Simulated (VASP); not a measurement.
Level of theory: PBE GGA, VASP's PBE PAW potentials (set 64) (plane waves; VASP 6.6.1).

Input for VASP

File POSCAR:
```
HgS
4.2423250
  0.0000000000   0.7071068301   0.7071068301
  0.7071068301   0.0000000000   0.7071068301
  0.7071068301   0.7071068301   0.0000000000
Hg S
1 1
Cart
  0.7071068301   1.4142136601   0.7129998250
  0.3535534150   0.3535534150   0.3535534150
```

**INCAR**
```
! general
SYSTEM   =  HgS
PREC     =  Accurate
ENCUT    =  480
LREAL    =  .FALSE.
LASPH    =  .TRUE.

! electronic loop
EDIFF    =  1E-7
NELM     =  100
ALGO     =  Normal
LMAXMIX  =  6

! smearing
ISMEAR   =  1
SIGMA    =  0.1

! functional
GGA      =  PE

! ions
ISIF     =  2

! output
LWAVE    =  .FALSE.
LCHARG   =  .FALSE.
```

**KPOINTS**
```
Automatic mesh
0
Gamma
10 10 10
0 0 0
```

POTCAR, in this order: Hg S (PBE.64 set). Program: vasp_std.

The resulting files:

OSZICAR:
```
       N       E                     dE             d eps       ncg     rms          rms(c)
DAV:   1     0.110338649687E+03    0.11034E+03   -0.84947E+03  4510   0.117E+03
DAV:   2     0.150135646888E-01   -0.11032E+03   -0.10455E+03  4926   0.279E+02
DAV:   3    -0.496130792267E+01   -0.49763E+01   -0.49273E+01  5401   0.603E+01
DAV:   4    -0.500381667294E+01   -0.42509E-01   -0.42447E-01  4931   0.574E+00
DAV:   5    -0.500444561414E+01   -0.62894E-03   -0.62893E-03  5486   0.703E-01    0.927E+00
DAV:   6    -0.456197754292E+01    0.44247E+00   -0.94256E-01  6616   0.149E+01    0.719E+00
DAV:   7    -0.455699237757E+01    0.49852E-02   -0.17364E-01  4536   0.342E+00    0.346E+00
DAV:   8    -0.455519574706E+01    0.17966E-02   -0.18963E-02  5001   0.201E+00    0.271E-01
DAV:   9    -0.455479553496E+01    0.40021E-03   -0.30792E-03  5231   0.922E-01    0.886E-02
DAV:  10    -0.455483028940E+01   -0.34754E-04   -0.28199E-04  4741   0.206E-01    0.741E-02
DAV:  11    -0.455483501633E+01   -0.47269E-05   -0.21538E-05  5101   0.379E-02    0.776E-02
DAV:  12    -0.455483499482E+01    0.21512E-07   -0.30772E-07  5156   0.469E-03
   1 F= -.45548350E+01 E0= -.45548987E+01  d E =0.191177E-03
```

**OUTCAR**
```
------------------------ aborting loop because EDIFF is reached ----------------------------------------
  FORCE on cell =-STRESS in cart. coord.  units (eV):
  Direction    XX          YY          ZZ          XY          YZ          ZX
  --------------------------------------------------------------------------------------
  Total        0.0411946      0.0411946      0.0366636      0.0855733      0.0000000      0.0000000
  in kB        1.2225139      1.2225139      1.0880513      2.5395217      0.0000000      0.0000000
  external PRESSURE =       1.1776930 kB  Pullay stress =       0.0000000 kB
  volume of cell :       53.99
      direct lattice vectors                 reciprocal lattice vectors
     0.000000000  2.999776983  2.999776983    -0.166679057  0.166679057  0.166679057
     2.999776983  0.000000000  2.999776983     0.166679057 -0.166679057  0.166679057
     2.999776983  2.999776983  0.000000000     0.166679057  0.166679057 -0.166679057
 POSITION                                       TOTAL-FORCE (eV/Angst)
 -----------------------------------------------------------------------------------
      2.99978      2.99978      0.02500        -0.000000     -0.000000     -0.058036
      1.49989      1.49989      1.49989         0.000000      0.000000      0.058036
 -----------------------------------------------------------------------------------
    total drift:                                0.000000      0.000000     -0.000166
  FREE ENERGIE OF THE ION-ELECTRON SYSTEM (eV)
  ---------------------------------------------------
  free  energy   TOTEN  =        -4.5548349948 eV

  energy  without entropy=       -4.5550261720  energy(sigma->0) =       -4.55489872
```
(Selected blocks of OUTCAR.)

The compound is HgS in the zinc blende structure, metacinnabar; cinnabar is the stable form. This cell was strained or had an atom moved on purpose.
